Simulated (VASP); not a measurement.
# Sr3Al2Ge2 (Immm) in VASP: single point with r2SCAN

Aim: the single point of Sr3Al2Ge2 with r2SCAN.

Program: VASP 6.6.1. These are calculated values, not measurements. Logs are shortened: lines on timing, memory, paths and dates and some standing lists are left out, and cuts for length are marked.

## (1) The cell of the first run

The structure is orthorhombic, space group Immm (No. 71). The conventional cell has a = 4.143 Å, b = 4.669 Å, c = 18.661 Å, α = 90.00°, β = 90.00°, γ = 90.00°. Ge (site symmetry mm2) has 2 Al at 2.49 Å and 5 Sr at 3.23 Å within 3.3 Å. Within 3.4 Å of Al (site symmetry mm2) lie 2 Ge at 2.49 Å and 1 Al at 2.49 Å and 6 Sr at 3.23 to 3.36 Å. Sr (site symmetry mmm) has 8 Al at 3.36 Å and 4 Ge at 3.52 Å and 6 Sr at 4.04 to 4.14 Å within 4.4 Å. Sr (site symmetry mm2) has 2 Al at 3.23 Å and 5 Ge at 3.23 Å and 8 Sr at 3.93 to 4.14 Å within 4.2 Å.

## (2) Single point, r2SCAN

Contents of POSCAR:

```
Sr3Al2Ge2
1.0
    0.0000000000     -0.0000001201      4.6685661597
    4.1428706100      0.0000001066      0.0000000000
    2.0714350649      9.3303250599     -2.3342828398
Ge Al Sr
2 2 3
Direct
    0.3590961120      0.6409038880      0.7181922240
    0.6409038880      0.3590961120      0.2818077760
    0.4331683042      0.0668316958      0.8663366084
    0.5668316958      0.9331683042      0.1336633916
    0.0000000000      0.5000000000      0.0000000000
    0.1861597410      0.8138402590      0.3723194821
    0.8138402590      0.1861597410      0.6276805179
```

Contents of INCAR.step1:

```
  PREC = Accurate
  ENCUT = 520
  ISMEAR = 0
  SIGMA = 0.256
  LREAL = F
  LASPH = T
  NELM = 60
  NBANDS = 41
  GGA = PE
  ALGO = Normal
  EDIFF = 1E-4
  LWAVE = T
  LCHARG = F
```

Contents of INCAR.step2:

```
  PREC = Accurate
  ENCUT = 520
  EDIFF = 1E-6
  ISMEAR = 0
  SIGMA = 0.256
  LREAL = F
  LASPH = T
  NELM = 60
  ALGO = Normal
  ISIF = 2
  LWAVE = F
  LCHARG = T
  METAGGA = R2SCAN
  LMIXTAU = T
  LELF = T
  LVHAR = T
  NBANDS = 41
  ISTART = 1
```

Contents of KPOINTS:

```
Automatic mesh
0
Gamma
  5 5 5
```

Potentials or basis: VASP PAW PBE potentials, release 64 (Ge_d, Al, Sr_sv).

The run is started by

```
$ cat potpaw_PBE.64/Ge_d/POTCAR potpaw_PBE.64/Al/POTCAR potpaw_PBE.64/Sr_sv/POTCAR > POTCAR
$ cp INCAR.step1 INCAR
$ mpirun -np 1 vasp_std > vasp.out
$ cp INCAR.step2 INCAR
$ mpirun -np 1 vasp_std > vasp.out
```

OUTCAR:

```text
PREC = Accurate
   ENCUT = 520
   EDIFF = 1E-6
   ISMEAR = 0
   LREAL = F
   LASPH = T
   NELM = 60
   ISIF = 2
   METAGGA = R2SCAN
   ISTART = 1

 ion  position               nearest neighbor table
   1  0.359  0.641  0.718-   3 2.49   3 2.49   6 3.23   7 3.23   7 3.23   7 3.23   7 3.23   5 3.52
                             5 3.52
   2  0.641  0.359  0.282-   4 2.49   4 2.49   7 3.23   6 3.23   6 3.23   6 3.23   6 3.23   5 3.52
                             5 3.52
   3  0.433  0.067  0.866-   1 2.49   1 2.49   4 2.49   7 3.23   7 3.23   5 3.36   5 3.36   5 3.36
                             5 3.36
   4  0.567  0.933  0.134-   2 2.49   2 2.49   3 2.49   6 3.23   6 3.23   5 3.36   5 3.36   5 3.36
                             5 3.36
   5  0.000  0.500  0.000-   3 3.36   4 3.36   3 3.36   4 3.36   4 3.36   3 3.36   3 3.36   4 3.36
                             2 3.52   1 3.52   1 3.52   2 3.52   6 4.04   7 4.04   7 4.04   6 4.04
   6  0.186  0.814  0.372-   4 3.23   4 3.23   1 3.23   2 3.23   2 3.23   2 3.23   2 3.23   7 3.93
                             7 3.93   7 3.93   7 3.93   5 4.04   5 4.04
   7  0.814  0.186  0.628-   3 3.23   3 3.23   2 3.23   1 3.23   1 3.23   1 3.23   1 3.23   6 3.93
                             6 3.93   6 3.93   6 3.93   5 4.04   5 4.04

  LATTYP: Found a body centered orthorhombic cell.
 ALAT       =     4.1428706100
 B/A-ratio  =     1.1268916168
 C/A-ratio  =     4.5042801598

  Lattice vectors:

 A1 = (  -2.0714350649,  -9.3303250599,   2.3342828398)
 A2 = (   2.0714355451,  -9.3303248332,  -2.3342833199)
 A3 = (   2.0714350649,   9.3303249398,   2.3342833199)

Analysis of symmetry for initial positions (statically):
=====================================================================
 Subroutine PRICEL returns:
 Original cell was already a primitive cell.

 Routine SETGRP: Setting up the symmetry group for a
 body centered orthorhombic supercell.

 Subroutine GETGRP returns: Found  8 space group operations
 (whereof  8 operations were pure point group operations)
 out of a pool of  8 trial point group operations.

The static configuration has the point symmetry D_2h.

Analysis of symmetry for dynamics (positions and initial velocities):
=====================================================================
 Subroutine PRICEL returns:
 Original cell was already a primitive cell.

 Routine SETGRP: Setting up the symmetry group for a
 body centered orthorhombic supercell.

 Subroutine GETGRP returns: Found  8 space group operations
 (whereof  8 operations were pure point group operations)
 out of a pool of  8 trial point group operations.

The dynamic configuration has the point symmetry D_2h.

 Subroutine INISYM returns: Found  8 space group operations
 (whereof  8 operations are pure point group operations),
 and found     1 'primitive' translations

----------------------------------------------------------------------------------------

                                     Primitive cell

  volume of cell :     180.4603

  direct lattice vectors                    reciprocal lattice vectors
     0.000000000 -0.000000120  4.668566160    -0.000000001  0.053588696  0.214198530
     4.142870610  0.000000107  0.000000000     0.241378527 -0.053588695 -0.000000001
     2.071435065  9.330325060 -2.334282840    -0.000000003  0.107177403  0.000000003

  length of vectors
     4.668566160  4.142870610  9.838429007     0.220800268  0.247255620  0.107177403

  position of ions in fractional coordinates (direct lattice)
     0.359096112  0.640903888  0.718192224
     0.640903888  0.359096112  0.281807776
     0.433168304  0.066831696  0.866336608
     0.566831696  0.933168304  0.133663392
     0.000000000  0.500000000  0.000000000
     0.186159741  0.813840259  0.372319482
     0.813840259  0.186159741  0.627680518

  ion indices of the primitive-cell ions
   primitive index   ion index
                 1           1
                 2           2
                 3           3
                 4           4
                 5           5
                 6           6
                 7           7

----------------------------------------------------------------------------------------

 KPOINTS: Automatic mesh

Automatic generation of k-mesh.
 Grid dimensions read from file:
 generate k-points for:    5    5    5

 Generating k-lattice:

  Cartesian coordinates                     Fractional coordinates (reciprocal lattice)
    -0.000000000  0.010717739  0.042839706     0.200000000  0.000000000  0.000000000
     0.048275705 -0.010717739 -0.000000000    -0.000000000  0.200000000 -0.000000000
    -0.000000001  0.021435481  0.000000001     0.000000000  0.000000000  0.200000000

  Length of vectors
     0.044160054  0.049451124  0.021435481

  Shift w.r.t. Gamma in fractional coordinates (k-lattice)
     0.000000000  0.000000000  0.000000000

 Subroutine IBZKPT returns following result:
 ===========================================

 Found     27 irreducible k-points:

 Following reciprocal coordinates:
            Coordinates               Weight
  0.000000  0.000000  0.000000      1.000000
  0.200000  0.000000  0.000000      4.000000
  0.400000  0.000000  0.000000      4.000000
 -0.000000  0.200000 -0.000000      4.000000
  0.200000  0.200000 -0.000000      4.000000
  0.400000  0.200000  0.000000      8.000000
[... 16 lines left out ...]
  0.200000 -0.200000  0.200000      8.000000
  0.400000 -0.200000  0.200000      4.000000
 [... further k-points ...]
   k-points           NKPTS =     27   k-points in BZ     NKDIM =     27   number of bands    NBANDS=     41
   number of dos      NEDOS =    301   number of ions     NIONS =      7
   total plane-waves  NPLWV =  92160
   dimension x,y,z NGX =    36 NGY =   32 NGZ =   80
   dimension x,y,z NGXF=    72 NGYF=   64 NGZF=  160
   ions per type =               2   2   3
   NGX,Y,Z   is equivalent  to a cutoff of  12.82, 12.84, 13.52 a.u.
   NGXF,Y,Z  is equivalent  to a cutoff of  25.64, 25.68, 27.04 a.u.
 SYSTEM =  unknown system
   PREC   = accura    normal or accurate (medium, high low for compatibility)
   ISTART =      1    job   : 0-new  1-cont  2-samecut
   ICHARG =      0    charge: 1-file 2-atom 10-const
   ISPIN  =      1    spin polarized calculation?
   LNONCOLLINEAR =      F non collinear calculations
   LSORBIT =      F    spin-orbit coupling
   LASPH  =      T    aspherical Exc in radial PAW
   ENCUT  =  520.0 eV  38.22 Ry    6.18 a.u.   8.68  7.70 18.29*2*pi/ulx,y,z
   NELM   =     60;   NELMIN=  2; NELMDL=  0     # of ELM steps
   EDIFF  = 0.1E-05   stopping-criterion for ELM
   LREAL  =      F    real-space projection
   EDIFFG = 0.1E-04   stopping-criterion for IOM
   NSW    =      0    number of steps for IOM
   IBRION =     -1    ionic relax: 0-MD 1-quasi-New 2-CG
   NFREE  =      0    steps in history (QN), initial steepest desc. (CG)
   ISIF   =      2    stress and relaxation
   ISYM   =      2    0-nonsym 1-usesym 2-fastsym
   POTIM  = 0.5000    time-step for ionic-motion
   TEBEG  =    0.0;   TEEND  =   0.0 temperature during run
   PSTRESS=    0.0 pullay stress
   NELECT =      64.0000    total number of electrons
   NUPDOWN=      -1.0000    fix difference up-down
   EMIN   =  10.00;   EMAX   =-10.00  energy-range for DOS
   EFERMI =   0.00;   METHOD = LEGACY
   ISMEAR =     0;   SIGMA  =   0.26  broadening in eV -4-tet -1-fermi 0-gaus
   EFERMI_NEDOS =   21; number of points for ismear=-14 and -15
   IALGO  =     38    algorithm
   IMIX   =      4    mixing-type and parameters
     AMIX     =   0.40;   BMIX     =  1.00
     AMIX_MAG =   1.60;   BMIX_MAG =  1.00
  volume/ion in A,a.u.               =      25.78       173.97
  Fermi-wavevector in a.u.,A,eV,Ry     =   1.158798  2.189810 18.270066  1.342812
  Thomas-Fermi vector in A             =   2.295396
   LORBIT       =      0    0 simple, 1 ext, 2 COOP (PROOUT), +10 PAW based schemes
   METAGGA = R2SCAN    functional components
   LHFCALC =     F    Hartree Fock is set to
   AEXX    =    0.0000 exact exchange contribution
   IVDW    =     0    specifies the selected vdW correction
   LEPSILON=     F    determine dielectric tensor
   LRPA    =     F    only Hartree local field effects (RPA)
 non-spin polarized calculation
 Gauss-broadening in eV      SIGMA  =   0.26
  energy-cutoff  :      520.00
  volume of cell :      180.46
 maximum number of plane-waves:      4885
   NGX = 17   NGY = 15   NGZ = 37

 number of electron      63.9999979 magnetization

 Free energy of the ion-electron system (eV)
  ---------------------------------------------------
  ext. energy  EPLUGINS =         0.00000000
  ---------------------------------------------------
  free energy    TOTEN  =       -90.47148174 eV

  energy without entropy =      -90.39411904  energy(sigma->0) =      -90.43280039

 E-fermi :   4.3490     XC(G=0):  -9.9699

 val. band max:        4.3432414822   @ k =  -0.2000   0.2000  -0.0000
 cond. band min:       4.3756916504   @ k =   0.0000   0.4000  -0.0000
 fundamental gap:      0.0324501682
 Fermi energy:         4.3490294262

 k-point     1 :       0.0000    0.0000    0.0000
  band No.  band energies     occupation
      1     -32.5876      2.00000
      2     -32.5561      2.00000
      3     -32.1874      2.00000
      4     -20.0453      2.00000
      5     -20.0450      2.00000
      6     -20.0386      2.00000
[... 33 lines left out ...]
     40       7.8838      0.00000
     41       8.0510      0.00000

 k-point     2 :       0.2000    0.0000    0.0000
  band No.  band energies     occupation
      1     -32.5839      2.00000
      2     -32.5584      2.00000
      3     -32.1867      2.00000
      4     -20.0452      2.00000
      5     -20.0450      2.00000
      6     -20.0386      2.00000
[... 957 lines left out ...]
     40       7.9925      0.00000
     41       8.5797      0.00000

 k-point    24 :       0.4000   -0.2000    0.2000
  band No.  band energies     occupation
      1     -32.5712      2.00000
      2     -32.5634      2.00000
      3     -32.1829      2.00000
      4     -20.0459      2.00000
      5     -20.0457      2.00000
      6     -20.0362      2.00000
[... 33 lines left out ...]
     40       8.5515      0.00000
     41       8.5527      0.00000

 [... further k-points ...]

------------------------ aborting loop because EDIFF is reached ----------------------------------------

  FORCE on cell =-STRESS in cart. coord.  units (eV):
  Direction    XX          YY          ZZ          XY          YZ          ZX
  --------------------------------------------------------------------------------------
  -------------------------------------------------------------------------------------
  Total        5.5958019      5.6773550      5.7082859     -0.0000000     -0.0000000     -0.0000000
  in kB       49.6811058     50.4051573     50.6797708     -0.0000000     -0.0000000     -0.0000000
  external PRESSURE =      50.2553446 kB  Pullay stress =       0.0000000 kB

 VOLUME and BASIS-vectors are now :
 -----------------------------------------------------------------------------
  energy-cutoff  :      520.00
  volume of cell :      180.46
      direct lattice vectors                 reciprocal lattice vectors
     0.000000000 -0.000000120  4.668566160    -0.000000001  0.053588696  0.214198530
     4.142870610  0.000000107  0.000000000     0.241378527 -0.053588695 -0.000000001
     2.071435065  9.330325060 -2.334282840    -0.000000003  0.107177403  0.000000003

 POSITION                                       TOTAL-FORCE (eV/Angst)
 -----------------------------------------------------------------------------------
      4.14287      6.70097      0.00000        -0.000000      0.019413      0.000000
      2.07144      2.62936      2.33428         0.000000     -0.019413     -0.000000
      2.07144      8.08320      0.00000        -0.000000      0.004473      0.000000
      4.14287      1.24712      2.33428         0.000000     -0.004473     -0.000000
      2.07144      0.00000      0.00000         0.000000     -0.000000      0.000000
      4.14287      3.47386      0.00000        -0.000000      0.005865      0.000000
      2.07144      5.85646      2.33428         0.000000     -0.005865     -0.000000
 -----------------------------------------------------------------------------------
    total drift:                                0.000000     -0.000000      0.000000

  FREE ENERGIE OF THE ION-ELECTRON SYSTEM (eV)
  ---------------------------------------------------
  free  energy   TOTEN  =       -90.4714817363 eV

  energy  without entropy=      -90.3941190406  energy(sigma->0) =      -90.43280039
```

Run time: 15 min. Hardware: 1 thread of Intel Xeon 8259CL, shared host; peak memory 0.44 GiB.

Results:

| Item | Value |
| --- | --- |
| Free energy | -90.4715 eV |
| Pressure | 5.0 GPa |
| Largest force | 0.019 eV/Å |
| Band gap on the k mesh | zero (bands 32 and 33 overlap by 0.99 eV) |

Forces on the atoms (eV/Å):
```
Ge   0.000  0.019  0.000
Ge   0.000 -0.019  0.000
Al   0.000  0.004  0.000
Al   0.000 -0.004  0.000
Sr   0.000  0.000  0.000
Sr   0.000  0.006  0.000
Sr   0.000 -0.006  0.000
```

Caveat: the cell stands under pressure; the PAW data sets were made with another functional, which shifts forces and pressure a little.
